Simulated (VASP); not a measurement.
Method: RPBE GGA, VASP's PBE PAW potentials (set 64) (plane waves; VASP).

Input for VASP

### KPOINTS
```
Automatic mesh
0
Gamma
8 8 2
0.5 0.5 0.5
```

INCAR:
```
# general
SYSTEM   =  Ti3SiC2
PREC     =  Accurate
ENCUT    =  400
LREAL    =  .False.
LASPH    =  .True.

# electronic loop
EDIFF    =  1E-6
NELM     =  100
ALGO     =  Normal
LMAXMIX  =  4

# smearing
ISMEAR   =  0
SIGMA    =  0.1

# functional
GGA      =  RP

# ions
ISIF     =  2

# output
LWAVE    =  .False.
LCHARG   =  .False.
```

POSCAR:
```
Ti3SiC2
35.5237640
  0.0867444959   0.0000000000   0.0000000000
 -0.0433722620   0.0751229233   0.0000000000
  0.0000000000   0.0000000000   0.5000000000
Ti Si C
6 2 4
direct
  0.6666670000   0.3333330000   0.3649200000
  0.3333330000   0.6666670000   0.6350800000
  0.3333330000   0.6666670000   0.8649200000
  0.6666670000   0.3333330000   0.1350800000
  0.0000000000   0.0000000000   0.5000000000
  0.0000000000   0.0000000000   0.0000000000
  0.0000000000   0.0000000000   0.7500000000
  0.0000000000   0.0000000000   0.2500000000
  0.3333330000   0.6666670000   0.4275100000
  0.6666670000   0.3333330000   0.5724900000
  0.6666670000   0.3333330000   0.9275100000
  0.3333330000   0.6666670000   0.0724900000
```

POTCAR, in this order: Ti_sv Si C (PBE.64 set). Program: vasp_std.

Task: Predict the energy per atom (σ→0), band gap (on the k-mesh).

Result: 
```yaml
energy per atom (σ→0): -8.308 eV/atom
band gap (on the k-mesh): none (metal, semimetal or under 0.01 eV)
```

File OSZICAR:
```
...
DAV:  11    -0.996992152990E+02   -0.95587E-02   -0.57287E-02  3368   0.150E+00    0.488E-01
DAV:  12    -0.996972468911E+02    0.19684E-02   -0.19259E-02  3152   0.123E+00    0.128E-01
DAV:  13    -0.996972828908E+02   -0.36000E-04   -0.22575E-03  3448   0.371E-01    0.365E-02
DAV:  14    -0.996972951560E+02   -0.12265E-04   -0.38397E-04  3112   0.119E-01    0.177E-02
DAV:  15    -0.996972959619E+02   -0.80591E-06   -0.27906E-05  3376   0.351E-02    0.115E-02
DAV:  16    -0.996972942594E+02    0.17026E-05   -0.12698E-05  2848   0.308E-02    0.217E-03
DAV:  17    -0.996972939246E+02    0.33472E-06   -0.17446E-06  1856   0.119E-02
   1 F= -.99697294E+02 E0= -.99691451E+02  d E =-.116850E-01
```

The structure comes from a computed database's Ti3SiC2 entry, a phase known from measurement. The cell was not relaxed at this level. The run is one of a series of settings (GGA = RP, POTCAR Ti_sv Si C (PBE.64 set) against the base run), some of them coarse on purpose.
